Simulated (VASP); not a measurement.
Given:

```
CdI2
1.0
    4.19489     0.00000     0.00000
   -2.09745     3.63288     0.00000
    0.00000     0.00000    42.41606
Cd I
6 12
Direct
  0.33333   0.66667   0.25000
  0.66667   0.33333   0.75000
  0.00000   0.00000   0.41670
  0.00000   0.00000   0.58330
  0.00000   0.00000   0.08340
  0.00000   0.00000   0.91660
  0.66667   0.33333   0.37710
  0.33333   0.66667   0.62290
  0.33333   0.66667   0.12310
  0.66667   0.33333   0.87690
  0.33333   0.66667   0.95640
  0.66667   0.33333   0.04360
  0.66667   0.33333   0.54370
  0.33333   0.66667   0.45630
  0.33333   0.66667   0.78970
  0.66667   0.33333   0.21030
  0.00000   0.00000   0.71040
  0.00000   0.00000   0.28960
```

All values below come from PBE GGA, VASP's PBE PAW potentials (set 64) (plane waves; VASP). Numerical set-up: LREAL = Auto, 300 eV cut-off, 6×6×1 Γ-centred mesh, Gaussian smearing of 0.010 eV, potentials Cd I.

At this cut-off the stress carries a Pulay error, which pulls relaxed volumes low.

Q: Give the stress tensor in GPa (positive for a compressed cell).

A: 
```
3.33  0.00  0.00
0.00  3.33  0.00
0.00  0.00  2.98
```
The pressure is its mean diagonal, 3.21 GPa.

The structure comes from a computed database's CdI2 entry; how it stands against other phases isn't given here. The cell was not relaxed at this level.
